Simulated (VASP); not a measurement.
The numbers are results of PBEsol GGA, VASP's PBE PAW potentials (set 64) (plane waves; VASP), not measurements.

A VASP calculation is set up with these files.

KPOINTS:
```
Automatic mesh
0
Gamma
9 9 2
0 0 0
```

File POSCAR:
```
MoSeS
1
    3.2000224352     0.0000000000     0.0000000000
   -1.6000112176     2.7713007049     0.0000000000
    0.0000000000    -0.0000000000    16.4132367553
Mo Se S
2 2 2
Direct
  0.3333330000   0.6666670000   0.1090609008
  0.6666670000   0.3333330000   0.4928003450
  0.3333330000   0.6666670000   0.5958151467
  0.3333330000   0.6666670000   0.3896626431
  0.6666670000   0.3333330000   0.0153436616
  0.6666670000   0.3333330000   0.2029173027
```

INCAR:
```
ENCUT  =  400   # plane-wave cut-off (eV)
LASPH  =  T
SYSTEM  =  MoSeS
GGA  =  PS
LWAVE  =  F
EDIFF  =  1E-7   # SCF stop (eV)
LEFG  =  T
ISIF  =  2
PREC  =  Accurate
ISMEAR  =  -5   # tetrahedra, Bloechl
LORBIT  =  11   # lm-projected
ALGO  =  Normal
NELM  =  100
LREAL  =  F   # projection in real space or not
LCHARG  =  T
NEDOS  =  601
LMAXMIX  =  4   # l cut-off of mixed one-centre charges
```

POTCAR, in this order: Mo_sv Se S (PBE.64 set). Program: vasp_std.

The run wrote:

OSZICAR:
```
       N       E                     dE             d eps       ncg     rms          rms(c)
DAV:   1     0.376260599069E+03    0.37626E+03   -0.25694E+04  1800   0.124E+03
DAV:   2    -0.243271976618E+02   -0.40059E+03   -0.39171E+03  1837   0.340E+02
DAV:   3    -0.468367560384E+02   -0.22510E+02   -0.22328E+02  1893   0.703E+01
DAV:   4    -0.474949786090E+02   -0.65822E+00   -0.65608E+00  1917   0.117E+01
DAV:   5    -0.475162181720E+02   -0.21240E-01   -0.21228E-01  1997   0.190E+00    0.321E+01
DAV:   6    -0.456796776860E+02    0.18365E+01   -0.18305E+01  1626   0.224E+01    0.105E+01
DAV:   7    -0.453320393732E+02    0.34764E+00   -0.92150E+00  1722   0.146E+01    0.781E+00
DAV:   8    -0.449765077712E+02    0.35553E+00   -0.17497E+00  1956   0.692E+00    0.226E+00
DAV:   9    -0.449788043132E+02   -0.22965E-02   -0.14927E-01  2005   0.183E+00    0.109E+00
DAV:  10    -0.449724529708E+02    0.63513E-02   -0.30566E-02  1790   0.993E-01    0.341E-01
DAV:  11    -0.449720307275E+02    0.42224E-03   -0.86841E-03  1867   0.429E-01    0.178E-01
DAV:  12    -0.449720368783E+02   -0.61508E-05   -0.88603E-04  1795   0.151E-01    0.738E-02
DAV:  13    -0.449721826184E+02   -0.14574E-03   -0.25056E-04  1961   0.789E-02    0.262E-02
DAV:  14    -0.449724298904E+02   -0.24727E-03   -0.28082E-04  1733   0.664E-02    0.245E-02
DAV:  15    -0.449725083063E+02   -0.78416E-04   -0.11162E-04  1799   0.477E-02    0.980E-03
DAV:  16    -0.449725100826E+02   -0.17763E-05   -0.95228E-06  1950   0.162E-02    0.522E-03
DAV:  17    -0.449725098552E+02    0.22738E-06   -0.14884E-06  1621   0.683E-03    0.300E-03
DAV:  18    -0.449725095070E+02    0.34820E-06   -0.70753E-07  1668   0.420E-03    0.186E-03
DAV:  19    -0.449725094923E+02    0.14721E-07   -0.95372E-08  1250   0.169E-03
   1 F= -.44972509E+02 E0= -.44972509E+02  d E =0.000000E+00
```

**OUTCAR**
```
------------------------ aborting loop because EDIFF is reached ----------------------------------------
  FORCE on cell =-STRESS in cart. coord.  units (eV):
  Direction    XX          YY          ZZ          XY          YZ          ZX
  --------------------------------------------------------------------------------------
  Total        0.0288500      0.0288500     -0.0503185      0.0000000      0.0000000      0.0000000
  in kB        0.3175602      0.3175602     -0.5538689      0.0000000      0.0000000      0.0000000
  external PRESSURE =       0.0270838 kB  Pullay stress =       0.0000000 kB
  volume of cell :      145.56
      direct lattice vectors                 reciprocal lattice vectors
     3.200022435  0.000000000  0.000000000     0.312497809  0.180420695  0.000000000
    -1.600011218  2.771300705  0.000000000     0.000000000  0.360841391  0.000000000
     0.000000000  0.000000000 16.413236755     0.000000000  0.000000000  0.060926435
 POSITION                                       TOTAL-FORCE (eV/Angst)
 -----------------------------------------------------------------------------------
     -0.00000      1.84753      1.79004        -0.000000     -0.000000     -0.018838
      1.60001      0.92377      8.08845        -0.000000      0.000000      0.011825
     -0.00000      1.84753      9.77926         0.000000     -0.000000      0.005582
     -0.00000      1.84753      6.39563         0.000000      0.000000      0.020182
      1.60001      0.92377      0.25184         0.000000     -0.000000     -0.000008
      1.60001      0.92377      3.33053         0.000000      0.000000     -0.018744
 -----------------------------------------------------------------------------------
    total drift:                               -0.000591      0.000342      0.000118
  FREE ENERGIE OF THE ION-ELECTRON SYSTEM (eV)
  ---------------------------------------------------
  free  energy   TOTEN  =       -44.9725094923 eV

  energy  without entropy=      -44.9725094923  energy(sigma->0) =      -44.97250949

 total charge

# of ion       s       p       d       tot
------------------------------------------
    1        2.294   6.219   3.953  12.466
    2        2.285   6.203   4.012  12.500
    3        1.480   2.338   0.069   3.887
    4        1.482   2.331   0.071   3.884
    5        1.356   2.321   0.000   3.677
    6        1.357   2.317   0.000   3.674
--------------------------------------------------
tot         10.253  21.730   8.106  40.089

 Electric field gradients after diagonalization (V/A^2)
 (convention: |V_zz| > |V_xx| > |V_yy|)
----------------------------------------------------------------------
 ion       V_xx      V_yy      V_zz     asymmetry (V_yy - V_xx)/ V_zz
----------------------------------------------------------------------
   1      42.793    42.792   -85.585       0.000
   2      29.173    29.171   -58.344       0.000
   3      50.283    50.282  -100.566       0.000
   4      44.258    44.257   -88.515       0.000
   5      30.528    30.527   -61.055       0.000
   6      27.215    27.214   -54.428       0.000
```
(Selected blocks of OUTCAR.)

### OUTCAR
```
 val. band max:        4.0414907360   @ k =   0.3333   0.3333   0.0000

 cond. band min:       4.9617120279   @ k =   0.3333   0.3333   0.5000


 Fermi energy:         4.0892471935

 k-point     1 :       0.0000    0.0000    0.0000
  band No.  band energies     occupation
      1     -57.3453      2.00000
      2     -56.5887      2.00000
      3     -31.5194      2.00000
      4     -31.3296      2.00000
      5     -31.3296      2.00000
      6     -30.8524      2.00000
      7     -30.5532      2.00000
      8     -30.5532      2.00000
      9     -10.7211      2.00000
     10     -10.5170      2.00000
     11      -9.5741      2.00000
     12      -9.2438      2.00000
     13      -2.4071      2.00000
     14      -1.6146      2.00000
     15       0.6717      2.00000
     16       0.6717      2.00000
     17       1.2016      2.00000
     18       1.8047      2.00000
     19       1.8048      2.00000
     20       2.0379      2.00000
     21       2.0380      2.00000
     22       2.3701      2.00000
     23       3.1013      2.00000
     24       3.1014      2.00000
     25       3.2896      2.00000
     26       4.0285      2.00000
     27       6.1422      0.00000
     28       6.1422      0.00000
     29       6.4582      0.00000
     30       6.4582      0.00000
     31       7.2234      0.00000

 k-point     2 :       0.1111    0.0000    0.0000
  band No.  band energies     occupation
      1     -57.3412      2.00000
      2     -56.5845      2.00000
      3     -31.5108      2.00000
      4     -31.3728      2.00000
      5     -31.3393      2.00000
      6     -30.8433      2.00000
      7     -30.5956      2.00000
      8     -30.5627      2.00000
      9     -10.5396      2.00000
     10     -10.3280      2.00000
     11      -9.4658      2.00000
     12      -9.1715      2.00000
     13      -2.2069      2.00000
     14      -1.3946      2.00000
     15       0.2941      2.00000
     16       0.7610      2.00000
     17       0.8588      2.00000
...
```

The vacuum between periodic images is narrow, so they aren't fully isolated. Values per volume refer to the whole cell, vacuum included.

The cell is a bilayer, one MoS₂ layer on one MoSe₂ layer, built from a database entry that may be metastable or hypothetical.
